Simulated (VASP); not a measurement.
These are PBE GGA, VASP's PBE PAW potentials (set 64) (plane waves; VASP) values and carry that method's errors.

The input files of a VASP run:

### KPOINTS
```
Regular mesh
0
G
 6 6 6
```

**POSCAR**
```
Mg2Si
1
    0.0000000000     3.2385000000     3.2385000000
    3.2385000000     0.0000000000     3.2385000000
    3.2385000000     3.2385000000     0.0000000000
Mg Si
2 1
Direct
  0.2500000000   0.2500000000   0.2500000000
  0.7500000000   0.7500000000   0.7500000000
  0.0000000000   0.0000000000   0.0000000000
```

INCAR:
```
SYSTEM = Mg2Si
PREC = Accurate
ENCUT = 400
EDIFF = 1E-6
NELM = 100
ALGO = Normal
LREAL = .FALSE.
LASPH = .TRUE.
ISMEAR = -4
GGA = PE
LWAVE = .FALSE.
LCHARG = .FALSE.
ISIF = 2
```

POTCAR, in this order: Mg Si (PBE.64 set). Program: vasp_std.

**Question.** What will the output report for the number of irreducible k-points (NKPTS), number of bands (NBANDS), largest plane-wave count, number of space-group operations, FFT grid (NGX, NGY, NGZ)?

**Answer.** 
The number of irreducible k-points (NKPTS) comes out as 16 and the number of bands (NBANDS) is 8. The largest plane-wave count is 1258. The number of space-group operations is 48 and the FFT grid (NGX, NGY, NGZ) is 30 × 30 × 30.

The compound is Mg2Si in the antifluorite structure. The cell was not relaxed at this level. The run is one of a series of settings (ISMEAR = -4, SIGMA removed against the base run), some of them coarse on purpose.
